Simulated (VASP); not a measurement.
# LaIr2 (P6/mmm) in VASP: notebook, part 2 of 2

VASP 6.6.1. The steps go on from the part before.

**4. Single point, PBE**

This run uses another cell than the first one, of 19.58 Å³/atom.

File INCAR:

```
SYSTEM = LaIr2
ALGO     = Normal         ! electronic algorithm
EDIFF    = 1E-6           ! SCF threshold, eV
ENCUT    = 520            ! plane-wave cutoff, eV
GGA      = PE             ! functional
ISIF     = 2              ! what is computed and relaxed
ISMEAR   = 0              ! smearing method
LASPH    = .True.         ! aspherical terms in the spheres
LCHARG   = .False.        ! write CHGCAR
LREAL    = .False.        ! projectors in reciprocal space
LWAVE    = .False.        ! write WAVECAR
NBANDS   = 22             ! bands
NELM     = 100            ! most SCF steps
PREC     = Accurate       ! precision mode
SIGMA    = 0.1            ! smearing width, eV
```

File KPOINTS:

```
k-points
0
Gamma
  6 6 4
  0 0 0
```

File POSCAR:

```
LaIr2
1.0
    4.1063144600      0.0000000000      0.0000000000
   -2.0531572300      3.5561726400      0.0000000000
    0.0000000000      0.0000000000      4.0226889100
La Ir
1 2
Direct
    0.0000000000      0.0000000000      0.0000000000
    0.3333333300      0.6666666700      0.5000000000
    0.6666666700      0.3333333300      0.5000000000
```

Potentials or basis: VASP PAW PBE potentials, release 64 (La, Ir).

On the command line:

```console
cat potpaw_PBE.64/La/POTCAR potpaw_PBE.64/Ir/POTCAR > POTCAR
mpirun -np 1 vasp_std > vasp.out
```

OUTCAR:

```text
SYSTEM = LaIr2
   EDIFF = 1E-6
   ENCUT = 520
   GGA = PE
   ISIF = 2
   ISMEAR = 0
   LASPH = .True.
   LREAL = .False.
   NELM = 100
   PREC = Accurate

 ion  position               nearest neighbor table
   1  0.000  0.000  0.000-   2 3.11   3 3.11   2 3.11   3 3.11   3 3.11   3 3.11   2 3.11   2 3.11
                             3 3.11   3 3.11   2 3.11   2 3.11
   2  0.333  0.667  0.500-   3 2.37   3 2.37   3 2.37   1 3.11   1 3.11   1 3.11   1 3.11   1 3.11
                             1 3.11
   3  0.667  0.333  0.500-   2 2.37   2 2.37   2 2.37   1 3.11   1 3.11   1 3.11   1 3.11   1 3.11
                             1 3.11

  LATTYP: Found a hexagonal cell.
 ALAT       =     4.1063144600
 C/A-ratio  =     0.9796348889

  Lattice vectors:

 A1 = (   4.1063144600,   0.0000000000,   0.0000000000)
 A2 = (  -2.0531572300,   3.5561726400,   0.0000000000)
 A3 = (   0.0000000000,   0.0000000000,   4.0226889100)

Analysis of symmetry for initial positions (statically):
=====================================================================
 Subroutine PRICEL returns:
 Original cell was already a primitive cell.
[... 165 lines left out ...]
  free energy    TOTEN  =       -23.42874189 eV

  energy without entropy =      -23.41567042  energy(sigma->0) =      -23.42220616

 E-fermi :   9.5586     XC(G=0): -12.0469

 val. band max:        9.5139190346   @ k =   0.3333   0.1667   0.5000
 cond. band min:       9.5976404197   @ k =   0.3333   0.1667   0.0000
 fundamental gap:      0.0837213850
 Fermi energy:         9.5585888792

 k-point     1 :       0.0000    0.0000    0.0000
  band No.  band energies     occupation
      1     -22.1034      2.00000
      2      -5.8360      2.00000
      3      -5.8360      2.00000
      4      -5.8238      2.00000
      5       1.9068      2.00000
      6       4.5188      2.00000
[... 514 lines left out ...]
     21      13.0390      0.00000
     22      13.1101      0.00000

------------------------ aborting loop because EDIFF is reached ----------------------------------------

  FORCE on cell =-STRESS in cart. coord.  units (eV):
  Direction    XX          YY          ZZ          XY          YZ          ZX
  --------------------------------------------------------------------------------------
  -------------------------------------------------------------------------------------
  Total       13.1550013     13.1550013      7.3719420      0.0000000     -0.0000000      0.0000000
  in kB      358.7979795    358.7979798    201.0670961      0.0000000     -0.0000000      0.0000000
  external PRESSURE =     306.2210184 kB  Pullay stress =       0.0000000 kB

 VOLUME and BASIS-vectors are now :
 -----------------------------------------------------------------------------
  energy-cutoff  :      520.00
  volume of cell :       58.74
      direct lattice vectors                 reciprocal lattice vectors
     4.106314460  0.000000000  0.000000000     0.243527380  0.140600598  0.000000000
    -2.053157230  3.556172640  0.000000000     0.000000000  0.281201196  0.000000000
     0.000000000  0.000000000  4.022688910     0.000000000  0.000000000  0.248589941

 POSITION                                       TOTAL-FORCE (eV/Angst)
 -----------------------------------------------------------------------------------
      0.00000      0.00000      0.00000         0.000000      0.000000     -0.000000
     -0.00000      2.37078      2.01134        -0.000000      0.000000      0.000000
      2.05316      1.18539      2.01134         0.000000     -0.000000     -0.000000
 -----------------------------------------------------------------------------------
    total drift:                               -0.000000      0.000000     -0.000000

  FREE ENERGIE OF THE ION-ELECTRON SYSTEM (eV)
  ---------------------------------------------------
  free  energy   TOTEN  =       -23.4287418921 eV

  energy  without entropy=      -23.4156704222  energy(sigma->0) =      -23.42220616
```

OSZICAR:

```text
N       E                     dE             d eps       ncg     rms          rms(c)
DAV:   1     0.243012464661E+03    0.24301E+03   -0.11188E+04   972   0.193E+03
DAV:   2     0.170780972192E+02   -0.22593E+03   -0.19416E+03  1068   0.320E+02
DAV:   3    -0.219472279555E+02   -0.39025E+02   -0.36144E+02  1232   0.149E+02
DAV:   4    -0.249263692123E+02   -0.29791E+01   -0.28312E+01  1744   0.401E+01
DAV:   5    -0.250468840109E+02   -0.12051E+00   -0.11833E+00  1326   0.685E+00    0.205E+01
DAV:   6    -0.239060913264E+02    0.11408E+01   -0.19369E+01  1706   0.382E+01    0.740E+00
DAV:   7    -0.234931461651E+02    0.41295E+00   -0.35145E+00  1586   0.171E+01    0.526E+00
DAV:   8    -0.234549915666E+02    0.38155E-01   -0.57664E-01  1548   0.639E+00    0.112E+00
DAV:   9    -0.234259354393E+02    0.29056E-01   -0.14598E-01  1686   0.403E+00    0.290E-01
DAV:  10    -0.234288563669E+02   -0.29209E-02   -0.19045E-02  1496   0.114E+00    0.196E-01
DAV:  11    -0.234287716897E+02    0.84677E-04   -0.45949E-03  1770   0.610E-01    0.828E-02
DAV:  12    -0.234288018117E+02   -0.30122E-04   -0.12322E-03  1516   0.365E-01    0.579E-02
DAV:  13    -0.234287415860E+02    0.60226E-04   -0.22118E-04  1574   0.166E-01    0.101E-02
DAV:  14    -0.234287419410E+02   -0.35495E-06   -0.16738E-05  1592   0.313E-02    0.999E-03
DAV:  15    -0.234287418921E+02    0.48907E-07   -0.64869E-07   870   0.957E-03
   1 F= -.23428742E+02 E0= -.23422206E+02  d E =-.130715E-01
```

stdout:

```text
POSCAR found type information on POSCAR LaIr
 POSCAR found :  2 types and       3 ions
 scaLAPACK will be used
 LDA part: xc-table for (Slater+PW92), standard interpolation
 POSCAR, INCAR and KPOINTS ok, starting setup
 FFT: planning ... GRIDC
 FFT: planning ... GRID_SOFT
 FFT: planning ... GRID
 WAVECAR not read
 entering main loop
```

It took 16 s on 1 thread of Intel Xeon 6975P-C (Granite Rapids), shared host; peak memory 0.2 GiB.

Results:

| Property | Result |
| --- | --- |
| Free energy | -23.4287 eV |
| Pressure | 30.6 GPa |
| Band gap on the k mesh | zero (an odd number of electrons rules out a gap without spin polarisation) |

Stress tensor (GPa, compression positive):
```
35.88  0.00  0.00
 0.00 35.88  0.00
 0.00  0.00 20.11
```

Caveat: the k points lie up to 0.39 Å⁻¹ apart, too coarse for converged energies and pressures of a metal; spin-orbit coupling is left out, which moves the levels of the heavy elements.

**5. The runs side by side**

```csv
task,cell,k mesh,cutoff (eV),gap on the mesh (eV),pressure (GPa)
single point,"a = 4.315, b = 4.315, c = 4.253 Å, angles 90.0, 90.0, 120.0°, 3 atoms",12 × 12 × 12,520,none,-0.2
relaxation of cell and atoms,"relaxed from a = 4.314, b = 4.314, c = 4.254 Å, angles 90.0, 90.0, 120.0°, 3 atoms",12 × 12 × 12,600,none,0.0
single point,"a = 4.106, b = 4.106, c = 4.023 Å, angles 90.0, 90.0, 120.0°, 3 atoms",6 × 6 × 4,520,none,30.6
```

Alike in all rows: level PBE; potentials or basis VASP PAW PBE potentials, release 64 (La, Ir); no spin polarisation; smearing gaussian 0.1 eV.

Caveats: some runs use coarse meshes; spin-orbit coupling is left out, which moves the levels of the heavy elements.

Total energies depend on the potentials used, so only differences within one code and one set of settings carry meaning.
